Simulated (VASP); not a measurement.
```
CELL_PARAMETERS angstrom
      0.00000     3.16000     3.16000
      3.16000     0.00000     3.16000
      3.16000     3.16000     0.00000
ATOMIC_POSITIONS crystal
  Sn 0.00000 0.00000 0.00000
  Te 0.50000 0.50000 0.50000
```

The base run (VASP): PBE GGA, plane waves, VASP's PBE PAW potentials (set 64). Run with 400 eV cut-off, 7×7×7 Γ-centred mesh, Gaussian smearing of 0.050 eV, potentials Sn_d Te.

One setting is varied; ΔE counts from the most expensive setting. The base run took about 9 core-seconds. Times come from single runs on busy shared machines, so they are rough: good to a factor of about 2.

The pressure holds a Pulay error, which is huge at 150 eV. From 250 eV on the pressure is close to its converged value, but does not approach it steadily.

```tsv
setting	cost over the base run	electronic steps	ΔE (meV/atom)	pressure (GPa)
ENCUT = 150	about 1/3	12	1913.1	-102.52
ENCUT = 250	within a factor of 2	12	0.6	1.68
ENCUT = 300	within a factor of 2	12	0.6	1.55
ENCUT = 350	within a factor of 2	12	0.9	1.56
base run	reference	12	0.1	1.73
ENCUT = 450	within a factor of 2	12	0.0	1.76
ENCUT = 650	about 2 times	12	0.0	1.76
```

Left out are runs that failed, have no time on record or changed the cell.

The compound is SnTe in the rock salt structure, which distorts at low temperature. The cell was not relaxed at this level.
